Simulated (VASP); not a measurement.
# ScSi (P1) in VASP: single point with PBEsol

Aim: the single point of ScSi with PBEsol.

Everything below comes from runs of VASP 6.6.1. Logs are shortened: lines on timing, memory, paths and dates and some standing lists are left out, and cuts for length are marked.

## (1) The cell of the first run

The typed cell holds 2 atoms: a = 3.546 Å, b = 3.546 Å, c = 3.546 Å, α = 60.00°, β = 60.00°, γ = 60.00°.

## (2) Single point, PBEsol

Input file INCAR:

```
SYSTEM = ScSi
PREC = Accurate ; ENCUT = 500
EDIFF = 1E-6 ; ISMEAR = 0
SIGMA = 0.05 ; LREAL = .False.
LASPH = .True. ; NELM = 120
ALGO = Normal ; ISIF = 2
LWAVE = .False. ; LCHARG = .False.
GGA = PS ; NBANDS = 14
GGA_COMPAT = .False.
```

Input file KPOINTS:

```
regular mesh
0
Gamma
  7 7 7
  0 0 0
```

Input file POSCAR:

```
ScSi
1.0
    0.0000000000      2.5074338200      2.5074338200
    2.5074338200      0.0000000000      2.5074338200
    2.5074338200      2.5074338200      0.0000000000
Sc Si
1 1
Direct
   -0.0088310000     -0.0176620000      0.0123910000
    0.4927870000      0.4998740000      0.5137180000
```

Potentials or basis: VASP PAW PBE potentials, release 64 (Sc_sv, Si).

Run with:

```bash
$ cat potpaw_PBE.64/Sc_sv/POTCAR potpaw_PBE.64/Si/POTCAR > POTCAR
$ mpirun -np 1 vasp_std > vasp.out
```

OUTCAR:

```text
SYSTEM = ScSi
   PREC = Accurate
   ENCUT = 500
   EDIFF = 1E-6
   ISMEAR = 0
   LREAL = .False.
   LASPH = .True.
   NELM = 120
   ISIF = 2
   GGA = PS

 ion  position               nearest neighbor table
   1  0.991  0.982  0.012-   2 2.46   2 2.46   2 2.50   2 2.52   2 2.56   2 2.56
   2  0.493  0.500  0.514-   1 2.46   1 2.46   1 2.50   1 2.52   1 2.56   1 2.56

  LATTYP: Found a face centered cubic cell.
 ALAT       =     5.0148676400

  Lattice vectors:

 A1 = (   0.0000000000,   2.5074338200,   2.5074338200)
 A2 = (   2.5074338200,   0.0000000000,   2.5074338200)
 A3 = (   2.5074338200,   2.5074338200,   0.0000000000)

Analysis of symmetry for initial positions (statically):
=====================================================================
 Subroutine PRICEL returns:
 Original cell was already a primitive cell.

 Routine SETGRP: Setting up the symmetry group for a
 face centered cubic supercell.

 Subroutine GETGRP returns: Found  1 space group operations
 (whereof  1 operations were pure point group operations)
 out of a pool of 48 trial point group operations.

The static configuration has the point symmetry C_1 .

Analysis of symmetry for dynamics (positions and initial velocities):
=====================================================================
 Subroutine PRICEL returns:
 Original cell was already a primitive cell.

 Routine SETGRP: Setting up the symmetry group for a
 face centered cubic supercell.

 Subroutine GETGRP returns: Found  1 space group operations
 (whereof  1 operations were pure point group operations)
 out of a pool of 48 trial point group operations.

The dynamic configuration has the point symmetry C_1 .

 Subroutine INISYM returns: Found  1 space group operations
 (whereof  1 operations are pure point group operations),
 and found     1 'primitive' translations

----------------------------------------------------------------------------------------

                                     Primitive cell

  volume of cell :      31.5296

  direct lattice vectors                    reciprocal lattice vectors
     0.000000000  2.507433820  2.507433820    -0.199407058  0.199407058  0.199407058
     2.507433820  0.000000000  2.507433820     0.199407058 -0.199407058  0.199407058
     2.507433820  2.507433820  0.000000000     0.199407058  0.199407058 -0.199407058

  length of vectors
     3.546046915  3.546046915  3.546046915     0.345383155  0.345383155  0.345383155

  position of ions in fractional coordinates (direct lattice)
     0.991169000  0.982338000  0.012391000
     0.492787000  0.499874000  0.513718000

  ion indices of the primitive-cell ions
   primitive index   ion index
                 1           1
                 2           2

----------------------------------------------------------------------------------------

 KPOINTS: regular mesh

Automatic generation of k-mesh.
 Grid dimensions read from file:
 generate k-points for:    7    7    7

 Generating k-lattice:

  Cartesian coordinates                     Fractional coordinates (reciprocal lattice)
    -0.028486723  0.028486723  0.028486723     0.142857143  0.000000000  0.000000000
     0.028486723 -0.028486723  0.028486723     0.000000000  0.142857143  0.000000000
     0.028486723  0.028486723 -0.028486723     0.000000000  0.000000000  0.142857143

  Length of vectors
     0.049340451  0.049340451  0.049340451

  Shift w.r.t. Gamma in fractional coordinates (k-lattice)
     0.000000000  0.000000000  0.000000000

 Subroutine IBZKPT returns following result:
 ===========================================

 Found    172 irreducible k-points:

 Following reciprocal coordinates:
            Coordinates               Weight
  0.000000  0.000000  0.000000      1.000000
  0.142857  0.000000  0.000000      2.000000
  0.000000  0.142857  0.000000      2.000000
  0.000000  0.000000  0.142857      2.000000
  0.142857  0.142857  0.142857      2.000000
  0.285714  0.000000  0.000000      2.000000
[... 16 lines left out ...]
  0.142857 -0.142857 -0.142857      2.000000
  0.285714  0.285714  0.142857      2.000000
 [... further k-points ...]
   k-points           NKPTS =    172   k-points in BZ     NKDIM =    172   number of bands    NBANDS=     14
   number of dos      NEDOS =    301   number of ions     NIONS =      2
   total plane-waves  NPLWV =  21952
   dimension x,y,z NGX =    28 NGY =   28 NGZ =   28
   dimension x,y,z NGXF=    56 NGYF=   56 NGZF=   56
   ions per type =               1   1
   NGX,Y,Z   is equivalent  to a cutoff of  13.13, 13.13, 13.13 a.u.
   NGXF,Y,Z  is equivalent  to a cutoff of  26.25, 26.25, 26.25 a.u.
 SYSTEM =  ScSi
   PREC   = accura    normal or accurate (medium, high low for compatibility)
   ISTART =      0    job   : 0-new  1-cont  2-samecut
   ICHARG =      2    charge: 1-file 2-atom 10-const
   ISPIN  =      1    spin polarized calculation?
   LNONCOLLINEAR =      F non collinear calculations
   LSORBIT =      F    spin-orbit coupling
   LASPH  =      T    aspherical Exc in radial PAW
   ENCUT  =  500.0 eV  36.75 Ry    6.06 a.u.   6.47  6.47  6.47*2*pi/ulx,y,z
   NELM   =    120;   NELMIN=  2; NELMDL= -5     # of ELM steps
   EDIFF  = 0.1E-05   stopping-criterion for ELM
   LREAL  =      F    real-space projection
   EDIFFG = 0.1E-04   stopping-criterion for IOM
   NSW    =      0    number of steps for IOM
   IBRION =     -1    ionic relax: 0-MD 1-quasi-New 2-CG
   NFREE  =      0    steps in history (QN), initial steepest desc. (CG)
   ISIF   =      2    stress and relaxation
   ISYM   =      2    0-nonsym 1-usesym 2-fastsym
   POTIM  = 0.5000    time-step for ionic-motion
   TEBEG  =    0.0;   TEEND  =   0.0 temperature during run
   PSTRESS=    0.0 pullay stress
   NELECT =      15.0000    total number of electrons
   NUPDOWN=      -1.0000    fix difference up-down
   EMIN   =  10.00;   EMAX   =-10.00  energy-range for DOS
   EFERMI =   0.00;   METHOD = LEGACY
   ISMEAR =     0;   SIGMA  =   0.05  broadening in eV -4-tet -1-fermi 0-gaus
   EFERMI_NEDOS =   21; number of points for ismear=-14 and -15
   IALGO  =     38    algorithm
   IMIX   =      4    mixing-type and parameters
     AMIX     =   0.40;   BMIX     =  1.00
     AMIX_MAG =   1.60;   BMIX_MAG =  1.00
  volume/ion in A,a.u.               =      15.76       106.39
  Fermi-wavevector in a.u.,A,eV,Ry     =   1.278005  2.415079 22.222340  1.633296
  Thomas-Fermi vector in A             =   2.410572
   LORBIT       =      0    0 simple, 1 ext, 2 COOP (PROOUT), +10 PAW based schemes
   GGA     = PS    functional components
   LHFCALC =     F    Hartree Fock is set to
   AEXX    =    0.0000 exact exchange contribution
   IVDW    =     0    specifies the selected vdW correction
   LEPSILON=     F    determine dielectric tensor
   LRPA    =     F    only Hartree local field effects (RPA)
 non-spin polarized calculation
 Gauss-broadening in eV      SIGMA  =   0.05
  energy-cutoff  :      500.00
  volume of cell :       31.53
 maximum number of plane-waves:       821
 NGX is ok and might be reduce to    28
   NGX = 13   NGY = 13   NGZ = 13

 number of electron      15.0000000 magnetization

 Free energy of the ion-electron system (eV)
  ---------------------------------------------------
  ext. energy  EPLUGINS =         0.00000000
  ---------------------------------------------------
  free energy    TOTEN  =       -12.59675994 eV

  energy without entropy =      -12.59183441  energy(sigma->0) =      -12.59429718

 E-fermi :   6.5576     XC(G=0): -11.3700

 val. band max:        6.5423987927   @ k =   0.2857   0.0000  -0.4286
 cond. band min:       6.5588558900   @ k =   0.2857   0.0000   0.2857
 fundamental gap:      0.0164570973
 Fermi energy:         6.5575828088

 k-point     1 :       0.0000    0.0000    0.0000
  band No.  band energies     occupation
      1     -40.8344      2.00000
      2     -19.5932      2.00000
      3     -19.5911      2.00000
      4     -19.5896      2.00000
      5      -2.9873      2.00000
      6       8.1399      0.00000
      7       8.1501      0.00000
      8       8.1669      0.00000
      9       8.8276      0.00000
     10       8.8610      0.00000
     11      10.7488      0.00000
     12      10.7717      0.00000
     13      10.7736      0.00000
     14      16.8785      0.00000

 k-point     2 :       0.1429    0.0000    0.0000
  band No.  band energies     occupation
      1     -40.8289      2.00000
      2     -19.6464      2.00000
      3     -19.5973      2.00000
      4     -19.5967      2.00000
      5      -2.5911      2.00000
      6       7.0297      0.00000
      7       7.6685      0.00000
      8       7.6951      0.00000
      9       8.6672      0.00000
     10       8.6771      0.00000
     11      10.6325      0.00000
     12      12.1411      0.00000
     13      12.1897      0.00000
     14      17.0328      0.00000

 k-point     3 :       0.0000    0.1429    0.0000
  band No.  band energies     occupation
      1     -40.8289      2.00000
      2     -19.6451      2.00000
      3     -19.5993      2.00000
      4     -19.5960      2.00000
      5      -2.5913      2.00000
      6       7.0389      0.00000
      7       7.6627      0.00000
      8       7.6699      0.00000
      9       8.6695      0.00000
     10       8.6862      0.00000
     11      10.6673      0.00000
     12      12.1450      0.00000
     13      12.1590      0.00000
     14      17.0243      0.00000
[... 324 lines left out ...]
 k-point    23 :       0.1429   -0.1429   -0.1429
  band No.  band energies     occupation
      1     -40.8171      2.00000
      2     -19.7312      2.00000
      3     -19.6261      2.00000
      4     -19.6215      2.00000
      5      -1.6498      2.00000
      6       5.3938      2.00000
      7       6.3824      2.00000
      8       7.1870      0.00000
      9       8.4944      0.00000
     10       9.6303      0.00000
     11      11.4360      0.00000
     12      12.5850      0.00000
     13      14.1679      0.00000
     14      16.5376      0.00000

 k-point    24 :       0.2857    0.2857    0.1429
  band No.  band energies     occupation
      1     -40.8171      2.00000
      2     -19.7293      2.00000
      3     -19.6265      2.00000
      4     -19.6227      2.00000
      5      -1.6504      2.00000
      6       5.3904      2.00000
      7       6.3792      2.00000
      8       7.1764      0.00000
      9       8.4904      0.00000
     10       9.6436      0.00000
     11      11.4590      0.00000
     12      12.5811      0.00000
     13      14.1614      0.00000
     14      16.5379      0.00000

 [... further k-points ...]

------------------------ aborting loop because EDIFF is reached ----------------------------------------

  FORCE on cell =-STRESS in cart. coord.  units (eV):
  Direction    XX          YY          ZZ          XY          YZ          ZX
  --------------------------------------------------------------------------------------
  -------------------------------------------------------------------------------------
  Total        5.3258351      5.2352074      5.3285983     -0.0157917     -0.0160199     -0.1024299
  in kB      270.6324457    266.0272000    270.7728611     -0.8024547     -0.8140510     -5.2049770
  external PRESSURE =     269.1441689 kB  Pullay stress =       0.0000000 kB

 VOLUME and BASIS-vectors are now :
 -----------------------------------------------------------------------------
  energy-cutoff  :      500.00
  volume of cell :       31.53
      direct lattice vectors                 reciprocal lattice vectors
     0.000000000  2.507433820  2.507433820    -0.199407058  0.199407058  0.199407058
     2.507433820  0.000000000  2.507433820     0.199407058 -0.199407058  0.199407058
     2.507433820  2.507433820  0.000000000     0.199407058  0.199407058 -0.199407058

 POSITION                                       TOTAL-FORCE (eV/Angst)
 -----------------------------------------------------------------------------------
      2.49422      2.51636      4.94844         0.610440      0.095644      0.619675
      2.54151      2.52374      2.48903        -0.610440     -0.095644     -0.619675
 -----------------------------------------------------------------------------------
    total drift:                                0.000149     -0.000023      0.000137

  FREE ENERGIE OF THE ION-ELECTRON SYSTEM (eV)
  ---------------------------------------------------
  free  energy   TOTEN  =       -12.5967599369 eV

  energy  without entropy=      -12.5918344134  energy(sigma->0) =      -12.59429718
```

Wall time 68 s (1 thread of Intel Xeon 8481C, shared host); peak memory 0.21 GiB.

What came out:

| Item | Value |
| --- | --- |
| Free energy | -12.5968 eV |
| Pressure | 26.9 GPa |
| Largest force | 0.875 eV/Å |
| Band gap on the k mesh | zero (an odd number of electrons rules out a gap without spin polarisation) |

Forces on the atoms (eV/Å):
```
Sc   0.610  0.096  0.620
Si  -0.610 -0.096 -0.620
```

Stress tensor (GPa, compression positive):
```
27.06 -0.08 -0.52
-0.08 26.60 -0.08
-0.52 -0.08 27.08
```

Caveat: the cell stands under pressure; the PAW data sets were made with another functional, which shifts forces and pressure a little; an odd number of electrons without spin polarisation forces a metal; a magnetic or distorted state may lie lower.
